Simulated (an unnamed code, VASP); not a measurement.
# Cross-check of Ga2O3 (partly crystallised Ga2O3) between VASP and the unnamed code, part 2 of 2

One calculation is typed for both programs; each brings its own data sets. How far apart do they land? The cell is taken from a series of runs on this material, whose earlier steps may have relaxed, scaled, displaced or heated it; both programs get it as it stands.

VASP 6.6.1 and the unnamed code.

So far. Step 2 (VASP: single point, PBE, pair 1): The run ends at a pressure of 9.15 GPa, with forces up to 0.069 eV/Å.

**5. The unnamed code: single point, PBE, pair 2**

Level of this step: the unnamed code beside VASP: Kohn-Sham DFT, plane waves, PBE (unnamed code).

With cell and atoms fixed, the geometry can't cause a difference; cores, projectors, grids and the points listed under the comparison can.

The cell is taken from a series of runs on this material, whose earlier steps may have relaxed, scaled, displaced or heated it; both programs get it as it stands.

input.yaml reads:

```yaml
crystal:
  lattice:
    - [10.04407, 0.0, 0.0]
    - [0.0, 10.04407, 0.0]
    - [0.0, 0.0, 10.04407]
  atoms:
    - { symbol: Ga, position: [0.76282, 0.12546, 0.37687] }
    - { symbol: Ga, position: [0.74569, 0.33233, 0.59848] }
    - { symbol: Ga, position: [0.23959, 0.70168, 0.08186] }
    - { symbol: Ga, position: [0.49786, 0.88733, 0.30258] }
    - { symbol: Ga, position: [0.48754, 0.73857, 0.56408] }
    - { symbol: Ga, position: [0.50276, 0.6154, 0.20133] }
    - { symbol: Ga, position: [0.24983, 0.44023, 0.97428] }
    - { symbol: Ga, position: [0.73659, 0.61331, 0.70987] }
    - { symbol: Ga, position: [0.4408, 0.68609, 0.88074] }
    - { symbol: Ga, position: [0.24445, 0.61776, 0.67252] }
    - { symbol: Ga, position: [0.24727, 0.43049, 0.28859] }
    - { symbol: Ga, position: [0.23594, 0.16266, 0.87307] }
    - { symbol: Ga, position: [0.98172, 0.26553, 0.08122] }
    - { symbol: Ga, position: [0.00729, 0.33631, 0.76159] }
    - { symbol: Ga, position: [0.23386, 0.13651, 0.1969] }
    - { symbol: Ga, position: [0.95228, 0.87844, 0.29023] }
    - { symbol: Ga, position: [0.00429, 0.79495, 0.59939] }
    - { symbol: Ga, position: [0.72229, 0.51574, 0.96692] }
    - { symbol: Ga, position: [0.71358, 0.35686, 0.19387] }
    - { symbol: Ga, position: [0.00828, 0.28548, 0.38684] }
    - { symbol: Ga, position: [0.72871, 0.19001, 0.86085] }
    - { symbol: Ga, position: [0.47319, 0.25128, 0.05614] }
    - { symbol: Ga, position: [0.48214, 0.11723, 0.6848] }
    - { symbol: Ga, position: [0.98121, 0.5625, 0.18692] }
    - { symbol: Ga, position: [0.23552, 0.98724, 0.44754] }
    - { symbol: Ga, position: [0.45333, 0.96035, 0.98645] }
    - { symbol: Ga, position: [0.99588, 0.06233, 0.68801] }
    - { symbol: Ga, position: [0.47405, 0.41865, 0.77113] }
    - { symbol: Ga, position: [0.49009, 0.15622, 0.38514] }
    - { symbol: Ga, position: [0.70932, 0.05945, 0.10358] }
[... 64 atom lines left out ...]
    - { symbol: O, position: [0.62715, 0.48634, 0.30394] }
    - { symbol: O, position: [0.15796, 0.61569, 0.23317] }
    - { symbol: O, position: [0.10534, 0.0247, 0.85506] }
    - { symbol: O, position: [0.58053, 0.11897, 0.95747] }
    - { symbol: O, position: [0.61508, 0.99634, 0.42143] }
    - { symbol: O, position: [0.36528, 0.03283, 0.80207] }
kpoints:
  mp_grid: { grid: [1, 1, 1] }
hamiltonian:
  xc: pbe
  pseudopotentials: { kind: paw, paw: { folder: soft_1 } }
scf:
  occupations: { method: fixed }
output:
  forces: true
  stress: true
  populations: true
  dos:
    method: { smearing: { sigma: 0.1 } }
    de: 0.1
    projected: { site_lists: { Ga: [Ga], O: [O] } }
  eigenvalues: true
```

Command:

```bash
> dft run input.yaml --threads 4 --pin off --max-ram 8192MiB --backend cpu --events-out ev --progress --plain --runs-dir out
```

Numbers of over 12 decimals in the logs are rounded to 6 here.

Log:

```text
[...]
Crystal: 100 atoms, lattice volume = 1013.279 Å³
Basis set: ecut = 420 eV, 19837 PW (Γ), exchange–correlation on 144×144×144 points (8 copies of the dense FFT grid, shifted against one another)
Bands: 540, of which v1, the nominal top of the filled ones, is band 440 counted from 1 (439 counted from 0)
Symmetry: 1 space group operations
[...]
k-points: 1
[...]
--- Löwdin populations: 100 sites ---
  site symbol       q [e]
     0     Ga     11.9768
     1     Ga     11.9246
     2     Ga     11.9119
     3     Ga     11.9540
     4     Ga     11.9475
     5     Ga     11.9405
     6     Ga     11.9559
     7     Ga     11.9625
[...]
96      O      6.6660
    97      O      6.6768
    98      O      6.6639
    99      O      6.6648
  spilling = 0.002557 (of n_electrons = 880.000000)
[key lines of the parts left out:]
SCF converged after 13 iterations
Free energy (F): -185382.767067 eV
Fermi energy:    10.112043 eV
P = ⅓ Tr σ = 8.5673 GPa (85.673 kbar)
```

Elapsed: 37 s, on 4 threads of Arm Neoverse V1, shared host; peak memory 1.7 GiB.

**6. VASP: single point, PBE, pair 2**

The same cell, functional and mesh now go to VASP, with its own data sets.

INCAR reads:

```
SYSTEM = Ga2O3
PREC = Accurate
ENCUT = 600
EDIFF = 1E-06
NELM = 120
ISMEAR = 0
SIGMA = 0.01
LREAL = Auto
ALGO = Normal
GGA = PE
NBANDS = 512
LORBIT = 11
LWAVE = .FALSE.
LCHARG = .FALSE.
ISIF = 2
LASPH = .TRUE.
GGA_COMPAT = .FALSE.
EFERMI = MIDGAP
NCORE = 2
```

POSCAR reads:

```
Ga2O3
1.0
   10.0440700000      0.0000000000      0.0000000000
    0.0000000000     10.0440700000      0.0000000000
    0.0000000000      0.0000000000     10.0440700000
Ga O
40 60
Direct
    0.7628200000      0.1254600000      0.3768700000
    0.7456900000      0.3323300000      0.5984800000
    0.2395900000      0.7016800000      0.0818600000
    0.4978600000      0.8873300000      0.3025800000
    0.4875400000      0.7385700000      0.5640800000
    0.5027600000      0.6154000000      0.2013300000
    0.2498300000      0.4402300000      0.9742800000
    0.7365900000      0.6133100000      0.7098700000
    0.4408000000      0.6860900000      0.8807400000
    0.2444500000      0.6177600000      0.6725200000
    0.2472700000      0.4304900000      0.2885900000
    0.2359400000      0.1626600000      0.8730700000
    0.9817200000      0.2655300000      0.0812200000
    0.0072900000      0.3363100000      0.7615900000
    0.2338600000      0.1365100000      0.1969000000
    0.9522800000      0.8784400000      0.2902300000
    0.0042900000      0.7949500000      0.5993900000
    0.7222900000      0.5157400000      0.9669200000
    0.7135800000      0.3568600000      0.1938700000
    0.0082800000      0.2854800000      0.3868400000
    0.7287100000      0.1900100000      0.8608500000
    0.4731900000      0.2512800000      0.0561400000
    0.4821400000      0.1172300000      0.6848000000
    0.9812100000      0.5625000000      0.1869200000
    0.2355200000      0.9872400000      0.4475400000
    0.4533300000      0.9603500000      0.9864500000
    0.9958800000      0.0623300000      0.6880100000
    0.4740500000      0.4186500000      0.7711300000
    0.4900900000      0.1562200000      0.3851400000
    0.7093200000      0.0594500000      0.1035800000
[... 64 atom lines left out ...]
    0.6271500000      0.4863400000      0.3039400000
    0.1579600000      0.6156900000      0.2331700000
    0.1053400000      0.0247000000      0.8550600000
    0.5805300000      0.1189700000      0.9574700000
    0.6150800000      0.9963400000      0.4214300000
    0.3652800000      0.0328300000      0.8020700000
```

KPOINTS reads:

```
Automatic mesh
0
Gamma
1 1 1
0 0 0
```

Potentials, in the order of the species: Ga_d and O (PBE family, release 64).

Command:

```bash
> mpirun -np 8 vasp_gam
```

Log:

```text
[... set-up lines as in an earlier step ...]
 entering main loop
       N       E                     dE             d eps       ncg     rms          rms(c)
DAV:   1     0.286403937506E+05    0.28640E+05   -0.32355E+05  1040   0.405E+03
DAV:   2     0.686094923010E+04   -0.21779E+05   -0.20672E+05  1024   0.120E+03
DAV:   3     0.495815662933E+03   -0.63651E+04   -0.60151E+04  1240   0.428E+02
DAV:   4    -0.553848007511E+03   -0.10497E+04   -0.10102E+04  1176   0.173E+02
[...]
DAV:  19    -0.577885546565E+03   -0.12063E-05   -0.25636E-05  1208   0.195E-02    0.270E-03
DAV:  20    -0.577885547166E+03   -0.60092E-06   -0.10005E-05   840   0.128E-02    0.194E-03
DAV:  21    -0.577885547363E+03   -0.19728E-06   -0.27112E-06   800   0.942E-03
   1 F= -.57788555E+03 E0= -.57788555E+03  d E =0.000000E+00
```

OUTCAR, selected parts (step 6):

```text
  Total        6.1484865     84.6804255     82.5960292      8.6188728     13.9757033     -2.7061399
  in kB        9.7218657    133.8950191    130.5992128     13.6279917     22.0981065     -4.2788951
  external PRESSURE =      91.4053659 kB  Pullay stress =       0.0000000 kB

 POSITION                                       TOTAL-FORCE (eV/Angst)
 -----------------------------------------------------------------------------------
      7.66182      1.26013      3.78531         0.283140     -0.148558     -0.306826
      7.48976      3.33795      6.01118         0.126594     -0.131055      0.046496
      2.40646      7.04772      0.82221        -0.130384      0.184359     -0.047574
      5.00054      8.91240      3.03913        -0.051015      0.187884     -0.061135
      4.89689      7.41825      5.66566        -0.063691      0.084290      0.021670
      5.04976      6.18112      2.02217        -0.029202      0.015193     -0.045981
      2.50931      4.42170      9.78574        -0.234716     -0.339270      0.047480
      7.39836      6.16013      7.12998         0.112355      0.010446      0.028800
      4.42743      6.89114      8.84621        -0.096592      0.111161      0.050747
      2.45527      6.20482      6.75484        -0.155931      0.007723      0.022633
[...]
9.16602      5.54011      3.67794        -0.080246      0.035563      0.028573
      6.58238      7.84171      6.45241        -0.077726     -0.076953     -0.030879
      8.84441      0.76917      5.14196        -0.080415      0.015945      0.046474
[...]
-----------------------------------------------------------------------------------
    total drift:                                0.023002      0.009293      0.007910

  FREE ENERGIE OF THE ION-ELECTRON SYSTEM (eV)
  ---------------------------------------------------
  free  energy   TOTEN  =      -577.8855473628 eV

  energy  without entropy=     -577.8855473628  energy(sigma->0) =     -577.88554736

[... 2 parts as in an earlier step ...]

[... 1 further part left out ...]
[key lines of the parts left out:]
E-fermi :   6.0292
```

The run ends at a pressure of 9.14 GPa, with forces up to 2.0 eV/Å.

**7. Differences**

The two programs side by side:

| quantity | unnamed code | VASP | difference |
| --- | --- | --- | --- |
| pressure (GPa) | 8.57 | 9.14 | -0.57 |
| gap on the k mesh (eV) | 0.680 | 0.641 | +0.039 |

Forces on 9 of the 100 atoms, those with the largest forces and the largest differences (eV/Å; atoms numbered as in POSCAR):

| atom | unnamed code x, y, z | VASP x, y, z |
| --- | --- | --- |
| Ga3 | -0.093, 0.133, -0.039 | -0.130, 0.184, -0.048 |
| Ga12 | -0.927, -0.735, 0.149 | -0.926, -0.716, 0.154 |
| Ga13 | 0.960, -1.641, 0.411 | 0.932, -1.626, 0.409 |
| Ga15 | -1.781, -0.352, -0.696 | -1.788, -0.365, -0.692 |
| Ga27 | 0.839, -0.120, 0.701 | 0.830, -0.106, 0.698 |
| Ga40 | -0.754, 0.958, 0.241 | -0.751, 0.961, 0.234 |
| O44 | -0.138, -0.012, 0.033 | -0.080, 0.016, 0.046 |
| O76 | 0.411, 1.145, 0.523 | 0.378, 1.086, 0.522 |
| O97 | 0.226, -0.484, -0.628 | 0.177, -0.491, -0.594 |

The forces differ by 17 meV/Å r.m.s., which is 6.2 % of the r.m.s. force of 0.273 eV/Å (both taken over all components). A gap on the mesh is an upper bound, since the band edges may lie between its points.

**8. Outcome**

| Quantity | Value |
| --- | --- |
| r.m.s. force difference (single point, PBE, pair 1) | 17 meV/Å |
| difference in pressure (single point, PBE, pair 1) | -0.55 GPa |
| r.m.s. force difference (single point, PBE, pair 2) | 6.2 % of the r.m.s. force |
| difference in pressure (single point, PBE, pair 2) | -0.57 GPa |

The r.m.s. force difference is 6.2 % of the r.m.s. force (single point, PBE, pair 2), beyond the 3 % picked in this series as the mark of a large difference. What causes the difference of the single point, PBE, pair 1 pair stays open here. What causes the difference of the single point, PBE, pair 2 pair stays open here. How closely two codes agree says nothing of how well the functional describes the real material.

[Lines on the potential files, build, host, timing and source positions are cut from VASP's logs without a mark.]

[Logs are printed without paths, hosts, clocks, repeated set-up lines and the standing remarks that a program may print on its own settings, such as how far it seeks lower states.]

[Hosts, paths, dates, database ids (printed as entryN), source tags and the programs' standing remarks are cut or masked in the printed files.]

[VASP runs that did not converge can be left out without a line of their own.]
